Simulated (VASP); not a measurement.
Here is the system:

```yaml
crystal:
  lattice:
    - [0.00000, 3.26896, 3.26896]
    - [3.26896, 0.00000, 3.26896]
    - [3.26896, 3.26896, 0.00000]
  atoms:
    - { symbol: Sn, position: [0.00000, 0.00000, 0.00000] }
    - { symbol: Sn, position: [0.25000, 0.25000, 0.25000] }
```

All values below come from PBEsol GGA, VASP's PBE PAW potentials (set 64) (plane waves; VASP 6.6.1). Settings: 480 eV cut-off, 10×10×10 Γ-centred mesh, first-order Methfessel-Paxton smearing of 0.10 eV, potentials Sn_d.

Each row applies one change to this cell, which was relaxed at other settings and keeps the small stress of the first row; at a fixed cut-off the stress holds a Pulay part, so it need not integrate to ΔE exactly. Stress is in GPa, positive when the cell is compressed.

| change | ΔE (meV/atom) | σxx | σyy | σzz | largest shear component, with its sign (GPa) | largest force (eV/Å) |
|---|---|---|---|---|---|---|
| none | 0.0 | -0.01 | -0.01 | -0.01 | 0.00 | 0.000 |
| isotropic strain of -0.5 % | 1.1 | 0.63 | 0.63 | 0.63 | 0.00 | 0.000 |
| atom 1 (Sn) moved by 0.075 Å along z | 9.5 | 0.12 | 0.12 | 0.06 | 1.47 | 0.527 |
| isotropic strain of -2.0 % | 17.7 | 2.89 | 2.89 | 2.89 | 0.00 | 0.000 |
| uniaxial strain of +0.5 % along z | 0.1 | -0.16 | -0.16 | -0.30 | 0.00 | 0.000 |
| biaxial strain of -4.0 % in the xz plane | [?] | [?] | [?] | [?] | [?] | [?] |
| biaxial strain of +1.5 % in the yz plane | [?] | [?] | [?] | [?] | [?] | [?] |

Question: Fill in the missing entries.

Answer: 
- biaxial strain of -4.0 % in the xz plane, ΔE (meV/atom): 36.6
- biaxial strain of -4.0 % in the xz plane, σxx: 4.57
- biaxial strain of -4.0 % in the xz plane, σyy: 3.20
- biaxial strain of -4.0 % in the xz plane, σzz: 4.57
- biaxial strain of -4.0 % in the xz plane, largest shear component, with its sign (GPa): 0.00
- biaxial strain of -4.0 % in the xz plane, largest force (eV/Å): 0.000
- biaxial strain of +1.5 % in the yz plane, ΔE (meV/atom): 4.1
- biaxial strain of +1.5 % in the yz plane, σxx: -0.88
- biaxial strain of +1.5 % in the yz plane, σyy: -1.27
- biaxial strain of +1.5 % in the yz plane, σzz: -1.27
- biaxial strain of +1.5 % in the yz plane, largest shear component, with its sign (GPa): 0.00
- biaxial strain of +1.5 % in the yz plane, largest force (eV/Å): 0.000

Failed runs are left out, and for metals the shear rows, which the mesh's noise covers.

The compound is Sn in the diamond structure, grey tin, stable below 13 °C.
